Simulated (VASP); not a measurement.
Output of a VASP run:

File OSZICAR:
```
       N       E                     dE             d eps       ncg     rms          rms(c)
DAV:   1     0.732246237293E+02    0.73225E+02   -0.68358E+03  2432   0.780E+02
DAV:   2    -0.112903912633E+02   -0.84515E+02   -0.82405E+02  3023   0.171E+02
DAV:   3    -0.138395453247E+02   -0.25492E+01   -0.25409E+01  2672   0.330E+01
DAV:   4    -0.138741665199E+02   -0.34621E-01   -0.34617E-01  3279   0.409E+00
DAV:   5    -0.138744724343E+02   -0.30591E-03   -0.30591E-03  2805   0.288E-01    0.136E+01
DAV:   6    -0.136204264141E+02    0.25405E+00   -0.22616E+00  2329   0.139E+01    0.894E+00
DAV:   7    -0.135314012334E+02    0.89025E-01   -0.58792E-01  2322   0.770E+00    0.377E+00
DAV:   8    -0.135048265744E+02    0.26575E-01   -0.70796E-02  2427   0.250E+00    0.887E-01
DAV:   9    -0.135035587090E+02    0.12679E-02   -0.96896E-03  2595   0.874E-01    0.343E-01
DAV:  10    -0.135036831779E+02   -0.12447E-03   -0.11930E-03  2707   0.266E-01    0.879E-02
DAV:  11    -0.135036647541E+02    0.18424E-04   -0.14721E-04  2777   0.110E-01    0.456E-02
DAV:  12    -0.135036663758E+02   -0.16217E-05   -0.11691E-05  2609   0.250E-02    0.341E-02
DAV:  13    -0.135036665100E+02   -0.13419E-06   -0.41516E-06  2581   0.152E-02
   1 F= -.13503667E+02 E0= -.13485569E+02  d E =-.361956E-01
```

OUTCAR:
```
------------------------ aborting loop because EDIFF is reached ----------------------------------------
  FORCE on cell =-STRESS in cart. coord.  units (eV):
  Direction    XX          YY          ZZ          XY          YZ          ZX
  --------------------------------------------------------------------------------------
  Total        1.8207016      2.9840129      1.9852407      0.1902543     -1.0207371      0.4081121
  in kB       39.7317951     65.1178575     43.3224062      4.1517762    -22.2747731      8.9059209
  external PRESSURE =      49.3906862 kB  Pullay stress =       0.0000000 kB
  volume of cell :       73.42
      direct lattice vectors                 reciprocal lattice vectors
     2.015000000 -3.490082000  0.000000000     0.248138958 -0.143263110  0.000000000
     2.015000000  3.490082000  0.000000000     0.248138958  0.143263110  0.000000000
     0.000000000  0.000000000  5.220000000     0.000000000  0.000000000  0.191570881
  FREE ENERGIE OF THE ION-ELECTRON SYSTEM (eV)
  ---------------------------------------------------
  free  energy   TOTEN  =       -13.5036665100 eV

  energy  without entropy=      -13.4674708798  energy(sigma->0) =      -13.48556869
```
(Selected blocks of OUTCAR.)

File POSCAR:
```
PtTe2
1
    2.0150000000    -3.4900820000     0.0000000000
    2.0150000000     3.4900820000     0.0000000000
    0.0000000000     0.0000000000     5.2200000000
Te Pt
2 1
Direct
  0.3148520000   0.6705640000   0.2588000000
  0.6830960000   0.3353560000   0.7425070000
  0.0020520000  -0.0059200000  -0.0013070000
```

### Question
Reconstruct the remaining input files.

### Answer
Several could match; the one computed here: the input of the run itself, PBE GGA, plane waves, VASP's PBE PAW potentials (set 64).

### INCAR
```
SYSTEM = PtTe2
PREC = Accurate; ENCUT = 300; LREAL = .FALSE.
LASPH = .TRUE.
EDIFF = 1E-6; NELM = 100; ALGO = Normal
LMAXMIX = 6
ISMEAR = -1; SIGMA = 0.1
GGA = PE
ISIF = 2
LWAVE = .FALSE.; LCHARG = .FALSE.
```

File KPOINTS:
```
Automatic mesh
0
Gamma
6 6 4
0 0 0
```

POTCAR, in this order: Te Pt (PBE.64 set). Program: vasp_std.

At this cut-off the stress carries a Pulay error, which pulls relaxed volumes low.

The structure is a typed PtTe2 crystal. The cell was not relaxed at this level, atoms are displaced from their ideal sites. The k-mesh is coarse (spacing up to 0.30 per Å, 2π included), so the numbers may not be converged in it.
